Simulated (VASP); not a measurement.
These are PBE GGA, VASP's PBE PAW potentials (set 64) (plane waves; VASP) values and carry that method's errors.

VASP ran on this input.

**KPOINTS**
```
Automatic mesh
0
Gamma
7 7 4
0 0 0
```

**INCAR**
```
! general
SYSTEM =HfS2
PREC   =Accurate
ENCUT  =500
LREAL  =F
LASPH  =T

! electronic loop
EDIFF  =1E-6
NELM   =100
ALGO   =Normal
LMAXMIX=6

! smearing
ISMEAR =0
SIGMA  =0.05

! functional
GGA    =PE

! ions
IBRION =2
NSW    =40
ISIF   =3
EDIFFG =-0.02

! output
LWAVE  =F
LCHARG =F
```

POSCAR:
```
HfS2
1.0
  1.8242401190  -3.1596763528   0.0000000000
  1.8242401190   3.1596763528   0.0000000000
  0.0000000000   0.0000000000   6.5570442523
Hf S
1 2
direct
  0.0000000000   0.0000000000   0.0000000000
  0.3333330000   0.6666670000   0.2199338795
  0.6666670000   0.3333330000   0.7800661205
```

POTCAR, in this order: Hf_pv S (PBE.64 set). Program: vasp_std.

Output

OUTCAR:
```
 ion  position               nearest neighbor table
   1  0.000  0.000  0.000-   2 2.55   3 2.55   3 2.55   2 2.55   3 2.55   2 2.55
   2  0.333  0.667  0.220-   1 2.55   1 2.55   1 2.55
   3  0.667  0.333  0.780-   1 2.55   1 2.55   1 2.55
  LATTYP: Found a hexagonal cell.
 ALAT       =     3.6484800488
 C/A-ratio  =     1.7971988786
 Subroutine PRICEL returns:
 Original cell was already a primitive cell.
 Subroutine GETGRP returns: Found 12 space group operations
The static configuration has the point symmetry D_3d.
The dynamic configuration has the point symmetry D_3d.
 Subroutine INISYM returns: Found 12 space group operations
 Subroutine IBZKPT returns following result:
 Found     28 irreducible k-points:

 Following reciprocal coordinates:
            Coordinates               Weight
  0.000000  0.000000  0.000000      1.000000
  0.142857  0.000000  0.000000      6.000000
  0.285714  0.000000  0.000000      6.000000
  0.428571  0.000000  0.000000      6.000000
  0.142857  0.142857  0.000000      6.000000
  0.285714  0.142857  0.000000     12.000000
  0.428571  0.142857  0.000000      6.000000
...
```

**OSZICAR**
```
       N       E                     dE             d eps       ncg     rms          rms(c)
DAV:   1     0.929129844422E+02    0.92913E+02   -0.10828E+04   848   0.124E+03
DAV:   2    -0.186970083485E+02   -0.11161E+03   -0.10953E+03  1092   0.247E+02
DAV:   3    -0.247164102213E+02   -0.60194E+01   -0.60096E+01  1155   0.526E+01
DAV:   4    -0.248041701111E+02   -0.87760E-01   -0.87725E-01  1156   0.719E+00
DAV:   5    -0.248062058049E+02   -0.20357E-02   -0.20356E-02  1190   0.103E+00    0.484E+01
DAV:   6    -0.230319478924E+02    0.17743E+01   -0.58844E+00  1008   0.121E+01    0.366E+01
DAV:   7    -0.229900779457E+02    0.41870E-01   -0.18081E+00  1127   0.842E+00    0.354E+00
DAV:   8    -0.229292322350E+02    0.60846E-01   -0.31022E-01   973   0.345E+00    0.179E+00
DAV:   9    -0.229269481331E+02    0.22841E-02   -0.28603E-02  1301   0.112E+00    0.908E-01
DAV:  10    -0.229269736533E+02   -0.25520E-04   -0.30463E-03  1120   0.313E-01    0.315E-01
DAV:  11    -0.229270815258E+02   -0.10787E-03   -0.60657E-04  1199   0.149E-01    0.332E-01
DAV:  12    -0.229270575884E+02    0.23937E-04   -0.10967E-04  1134   0.581E-02    0.911E-02
DAV:  13    -0.229270608780E+02   -0.32896E-05   -0.10442E-05  1071   0.233E-02    0.197E-02
DAV:  14    -0.229270618375E+02   -0.95950E-06   -0.17156E-06  1103   0.969E-03
   1 F= -.22927062E+02 E0= -.22927062E+02  d E =-.229271E+02
       N       E                     dE             d eps       ncg     rms          rms(c)
DAV:   1    -0.229274663807E+02   -0.40550E-03   -0.14381E-02   896   0.871E-01    0.344E-01
DAV:   2    -0.229271898104E+02    0.27657E-03   -0.96234E-04  1099   0.207E-01    0.836E-02
DAV:   3    -0.229271242961E+02    0.65514E-04   -0.11802E-04  1043   0.718E-02    0.325E-02
DAV:   4    -0.229271137896E+02    0.10507E-04   -0.31789E-05  1099   0.412E-02    0.344E-02
DAV:   5    -0.229271138844E+02   -0.94800E-07   -0.14506E-06   861   0.907E-03
   2 F= -.22927114E+02 E0= -.22927114E+02  d E =-.520468E-04
       N       E                     dE             d eps       ncg     rms          rms(c)
DAV:   1    -0.229271438517E+02   -0.30062E-04   -0.80429E-04   896   0.205E-01    0.869E-02
DAV:   2    -0.229271281874E+02    0.15664E-04   -0.56180E-05  1092   0.495E-02    0.217E-02
DAV:   3    -0.229271242536E+02    0.39338E-05   -0.68922E-06  1050   0.173E-02    0.830E-03
DAV:   4    -0.229271231419E+02    0.11117E-05   -0.15278E-06   749   0.951E-03    0.741E-03
DAV:   5    -0.229271229198E+02    0.22214E-06   -0.23948E-07   546   0.400E-03
   3 F= -.22927123E+02 E0= -.22927123E+02  d E =-.610822E-04
       N       E                     dE             d eps       ncg     rms          rms(c)
DAV:   1    -0.229273729750E+02   -0.24983E-03   -0.97207E-03   847   0.694E-01    0.755E-02
DAV:   2    -0.229272059078E+02    0.16707E-03   -0.44415E-04  1043   0.142E-01    0.459E-02
DAV:   3    -0.229271754090E+02    0.30499E-04   -0.78805E-05  1127   0.498E-02    0.276E-02
DAV:   4    -0.229271685746E+02    0.68344E-05   -0.86065E-06  1127   0.175E-02    0.181E-02
DAV:   5    -0.229271660314E+02    0.25432E-05   -0.45451E-06  1036   0.124E-02    0.857E-03
DAV:   6    -0.229271658122E+02    0.21917E-06   -0.40424E-07   525   0.498E-03
   4 F= -.22927166E+02 E0= -.22927166E+02  d E =-.428925E-04
```

**OUTCAR**
```
------------------------ aborting loop because EDIFF is reached ----------------------------------------
  FORCE on cell =-STRESS in cart. coord.  units (eV):
  Direction    XX          YY          ZZ          XY          YZ          ZX
  --------------------------------------------------------------------------------------
  Total        0.0152636      0.0152636      0.0219331     -0.0000000     -0.0000000      0.0000000
  in kB        0.3238073      0.3238073      0.4652959     -0.0000000     -0.0000000      0.0000000
  external PRESSURE =       0.3709702 kB  Pullay stress =       0.0000000 kB
  volume of cell :       75.52
      direct lattice vectors                 reciprocal lattice vectors
     1.822034372 -3.155855887  0.000000000     0.274418533 -0.158435625  0.000000000
     1.822034372  3.155855887  0.000000000     0.274418533  0.158435625 -0.000000000
     0.000000000  0.000000000  6.567159595    -0.000000000  0.000000000  0.152272834
  FREE ENERGIE OF THE ION-ELECTRON SYSTEM (eV)
  ---------------------------------------------------
  free  energy   TOTEN  =       -22.9271658122 eV

  energy  without entropy=      -22.9271658122  energy(sigma->0) =      -22.92716581

 reached required accuracy - stopping structural energy minimisation
```
(Selected blocks of OUTCAR.)

File CONTCAR:
```
HfS2
   1.00000000000000
     1.8220343715368956   -3.1558558869178990    0.0000000000000000
     1.8220343715368956    3.1558558869178990    0.0000000000000000
     0.0000000000000000    0.0000000000000000    6.5671595951891568
  Hf              S
     1     2
Direct
     0.0000000000000000    0.0000000000000000    0.0000000000000000
     0.3333330000000032    0.6666669999999968    0.2199079041488927
     0.6666669999999968    0.3333330000000032    0.7800920958511072
```

Without a dispersion term in the relaxation, distances and binding between the weakly bound layers, chains or molecules are unreliable, and so is what depends on them.

The compound is HfS2 in the 1T layered structure. This run relaxes it. Symmetry was kept, so distortions that lower it aren't found.
